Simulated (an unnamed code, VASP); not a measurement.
**ZrSe2: VASP beside the unnamed code**

One calculation is typed for both programs; each brings its own data sets. How far apart do they land? The cell is taken from a series of runs on this material, whose earlier steps may have relaxed, scaled, displaced or heated it; both programs get it as it stands.

Method: plane waves, with VASP 6.6.1 beside it; LDA, in the unnamed code.

### 1. Starting point

The cell holds 3 atoms: 1 Zr and 2 Se. Its edges and angles: a = 3.505 Å, b = 3.586 Å, c = 30.460 Å, α = 90.0°, β = 90.0°, γ = 119.3°. Vacuum lies along c.

### 2. The unnamed code: zone-centre phonons, LDA, pair 1

The unnamed code runs on its PAW soft_1 files.

Second derivatives magnify differences that forces hide, and they need a tight electronic threshold.

input.yaml

```yaml
crystal:
  lattice:
    - [3.5046869055, 0.0, 0.0]
    - [-1.7523434528, 3.1290184457, 0.0]
    - [0.0, 0.0, 30.46]
  atoms:
    - { symbol: Zr, position: [0.3358332886, 0.6716665772, 0.3282994091] }
    - { symbol: Se, position: [0.665416689, 0.3308333781, 0.383723418] }
    - { symbol: Se, position: [0.665416689, 0.3308333781, 0.2728754002] }
  periodic: [true, true, false]
kpoints:
  mp_grid: { grid: [9, 9, 1] }
hamiltonian:
  xc: lda
  pseudopotentials: { kind: paw, paw: { folder: soft_1 }, xc_functional: pbe }
scf:
  occupations: { method: fixed }
output:
  eigenvalues: true
phonons:
  method: dfpt
```

Started as:

```bash
$ dft run input.yaml --threads 4 --pin off --max-ram 16384MiB --backend cpu --events-out ev --progress --plain --runs-dir out
```

Numbers of over 12 decimals in the logs are rounded to 6 here.

The program printed:

```text
Warning: crystal.symmetry: narrowed to the stabiliser of the run's FFT grids — unitary ops 4 → 2. A phonons.method: dfpt run fills in the rows of the dynamical matrix that it does not solve by its symmetry operations, which is exact only for operations that map its FFT grids onto themselves: filled in by any other, the frequencies could depend on the order in which like atoms are typed, or, by more than the grids' own error, on where the crystal sits among the grids' points. Excluded: 2 operations. The run can therefore solve more perturbations, solve them on more k-points, or both, and cost more. [rest of the remark cut]
Engine: dft, aarch64-unknown-linux-gnu
Pseudopotentials: kind: paw
Pseudopotential: Zr, paw, valence charge 12, recommended cutoff 420 eV (normal), soft_1/Zr.paw
Pseudopotential: Se, paw, valence charge 16, recommended cutoff 420 eV (normal), soft_1/Se.paw
Functional definition: SPW92
  exchange = slater_x
  correlation = pw_c
Crystal: 3 atoms, lattice volume = 334.031 Å³
Basis set: ecut = 420 eV, 6427 PW (Γ), exchange–correlation on 48×48×432 points (8 copies of the dense FFT grid, shifted against one another)
Bands: 27, of which v1, the nominal top of the filled ones, is band 22 counted from 1 (21 counted from 0)
Symmetry: 4 space group operations
k-points: 25 of 81 (irreducible under 2 space group operations, time reversal used)
Non-local potential: Zr, projectors of the file, l = 0: 3, l = 1: 2, l = 2: 2, l = 3: 1
Non-local potential: Se, projectors of the file, l = 0: 2, l = 1: 2, l = 2: 3, l = 3: 1
PAW form: soft (Blöchl's): semilocal exchange-correlation on the pseudo side does not see the compensation charge
PAW frozen core: Zr, regenerated for the run's functional, and the local potential with it (the file was generated under x = pbe(κ = 0.804, μ = 0.219515), c = pbe(β = 0.066725))
PAW frozen core: Se, regenerated for the run's functional, and the local potential with it (the file was generated under x = pbe(κ = 0.804, μ = 0.219515), c = pbe(β = 0.066725))
PAW one-centre angular grid: Zr, 590 points (default); XC on 64 Gauss nodes
PAW one-centre angular grid: Se, 590 points (default); XC on 64 Gauss nodes
Initial density: superposition of atomic densities (neutral atoms: chi_scale 0, normalization atom)
Initial wavefunctions: pseudopotential atomic-orbital guess
Functional: x = slater, c = lda
SCF iter   1: F=—  HF=-14848.008241 eV  |F-HF|=—  |Δ(HF+E_count)|=         —  Δρ=1.76e-2  dr2=1.62e0  ethr=3.10e-3  ⟨swp⟩=7.4  Hψ=3172  notcnv=0  defer=66
preconditioner: auto → Resta (q_TF=auto, 1.946 Å⁻¹)  ε∞=1.9  [insulator: Δε(μ)=0.895 eV  Ē_g=8.409 eV  n_scr=18 (ndim 8)  ℏωp=8.1 eV  f_vac=0.760  ε∞_Penn≈1.9  vacuum switching on, ρ_ref=5.1e-3 e/Å³]
SCF iter   2: F=—  HF=-14847.493151 eV  |F-HF|=—  |Δ(HF+E_count)|=   5.15e-1  Δρ=7.05e-3  dr2=2.12e-1  ethr=3.10e-3  ⟨swp⟩=3.1  Hψ=1341  notcnv=0  defer=60
SCF iter   3: F=—  HF=-14847.465202 eV  |F-HF|=—  |Δ(HF+E_count)|=   2.79e-2  Δρ=4.29e-3  dr2=1.86e-1  ethr=4.82e-4  ⟨swp⟩=4.4  Hψ=1427  notcnv=0  defer=74
SCF iter   4: F=—  HF=-14847.436904 eV  |F-HF|=—  |Δ(HF+E_count)|=   2.83e-2  Δρ=1.72e-3  dr2=1.24e-2  ethr=4.22e-4  ⟨swp⟩=3.3  Hψ=952  notcnv=0  defer=75
SCF iter   5: F=—  HF=-14847.435184 eV  |F-HF|=—  |Δ(HF+E_count)|=   1.72e-3  Δρ=3.76e-4  dr2=3.59e-4  ethr=2.82e-5  ⟨swp⟩=3.1  Hψ=1143  notcnv=0  defer=75
SCF iter   6: F=—  HF=-14847.435282 eV  |F-HF|=—  |Δ(HF+E_count)|=   9.76e-5  Δρ=1.19e-4  dr2=3.41e-5  ethr=8.15e-7  ⟨swp⟩=3.8  Hψ=1537  notcnv=0  defer=75
SCF iter   7: F=—  HF=-14847.435298 eV  |F-HF|=—  |Δ(HF+E_count)|=   1.64e-5  Δρ=1.86e-5  dr2=2.33e-6  ethr=7.76e-8  ⟨swp⟩=3.5  Hψ=1157  notcnv=0  defer=74
SCF iter   8: F=—  HF=-14847.435369 eV  |F-HF|=—  |Δ(HF+E_count)|=   7.09e-5  Δρ=6.94e-6  dr2=2.02e-7  ethr=5.31e-9  ⟨swp⟩=3.0  Hψ=1155  notcnv=0  defer=70
SCF iter   9: F=—  HF=-14847.435369 eV  |F-HF|=—  |Δ(HF+E_count)|=   1.17e-7  Δρ=1.80e-6  dr2=7.15e-9  ethr=4.59e-10  ⟨swp⟩=2.9  Hψ=1279  notcnv=0  defer=70
SCF iter  10: F=—  HF=-14847.435369 eV  |F-HF|=—  |Δ(HF+E_count)|=   4.86e-9  Δρ=2.03e-7  dr2=1.37e-10  ethr=1.63e-11  ⟨swp⟩=3.2  Hψ=1400  notcnv=0  defer=70
SCF iter  11: F=-14847.435369 eV  HF=-14847.435369 eV  |F-HF|=2.22e-10  |Δ(HF+E_count)|=   1.17e-9  Δρ=7.89e-8  dr2=2.42e-11  ethr=1.00e-12  ⟨swp⟩=25.0  Hψ=6598  notcnv=0
SCF 1 converged in 11 iterations: F = -14847.435369 eV  dr2 = 2.42e-11
  greatest PAW one-centre occupation: 1.000 electrons in one spin orbital (limit 2), on the Se atom at site 2 (counted from 0), in its partial waves of l = 2
DFPT response loops at Γ: preconditioner auto → none (the input reference at scf.mixing.eps_inf says where Resta's filter doesn't serve); β = 0.50; Broyden in place of MSR1
SCF converged after 11 iterations
Free energy (F): -14847.435369 eV
Harris-Foulkes:  -14847.435369 eV  (|F-HF|=2.22e-10)
Internal energy: -14847.435369 eV  (E = F + TS)
E sigma→0 (E₀):  -14847.435369 eV
Fermi energy:    -6.393776 eV
--- Per-component energies (eV) ---
  E_band       = -1536.001582
  E_kinetic    = 542.331580
  E_local      = -99613.891460  (includes V_loc(G=0)·N_el)
  E_nonlocal   = -623.064504
  E_hartree    = 49505.099596
  E_xc         = -324.719903
  E_vxc        = -365.690985  (∫ρ·V_xc dr)
  E_paw        = -6950.358727  (= ΣΔE_a)
  E_vpaw       = -485.884178  (= ΣTr[D̂ρ^β])
  E_aug_tail   = -0.000782  (compensation charges beyond the density's cutoff)
  E_ewald      = 42612.363711
  E_core_change = 4.805120  (= ΣΔE_core)
  E_smearing   = -0.000000  (= −TS)
  E_closure    = -0.000000  (closes the sum)
  Σ components = -14847.435369   (vs F -14847.435369, Δ=0.00e0)
--- Band table (eV; the first three rows and the last of 25) ---
  k-point 0: bands = [... 18 lower, -7.3871, -7.0780, -6.6629, -6.3938, -4.6095, -2.6632, -2.5541, -2.5332, ... 1 higher]
  k-point 1: bands = [... 18 lower, -7.5403, -7.2667, -6.6294, -6.5558, -4.7986, -2.9338, -2.6923, -2.4452, ... 1 higher]
  k-point 2: bands = [... 18 lower, -8.3079, -7.1098, -6.9661, -6.7297, -5.3849, -2.9402, -2.6335, -2.5001, ... 1 higher]
  k-point 24: bands = [... 18 lower, -8.9929, -8.2344, -7.6814, -6.7420, -5.5657, -2.8755, -2.1639, -2.0608, ... 1 higher]
--- Phonons (Γ-DFPT): 9 representative perturbations + reference, on 25 of 81 k-points (Σ response iterations 46) ---
  ASR residual: 1.901e-4 → 0.000e0 eV/Å²; symmetrization residual: 1.899e-5 eV/Å²
  The last average, over the group as it would stand without the narrowing to the FFT grids, took up to 1.815e-5 eV/Å² of the zone centre's force constants
  ASR residual per site (eV/Å²): 1.90e-4 4.68e-5 5.74e-5
  Γ frequencies (cm⁻¹): 0.00 0.00 0.00 64.49 78.37 176.63 197.88 219.23 267.86
  non-analytic LO–TO correction: not included (Born effective charges unavailable; polar crystals: no LO–TO splitting at Γ)
```

Elapsed: 77 s, on 4 threads of Arm Neoverse V1, shared host; peak memory 1.2 GiB.

Reading the cycles: dr2 is the Hartree energy of the density residual (eV), the measure of convergence; HF is the Harris–Foulkes estimate of the energy, which meets the free energy F at convergence.

(Continued in part 2 of 3.)

[Lines on the potential files, build, host, timing and source positions are cut from VASP's logs without a mark.]

[Logs are printed without paths, hosts, clocks, repeated set-up lines and the standing remarks that a program may print on its own settings, such as how far it seeks lower states.]

[Hosts, paths, dates, database ids (printed as entryN), source tags and the programs' standing remarks are cut or masked in the printed files.]

[VASP runs that did not converge can be left out without a line of their own.]
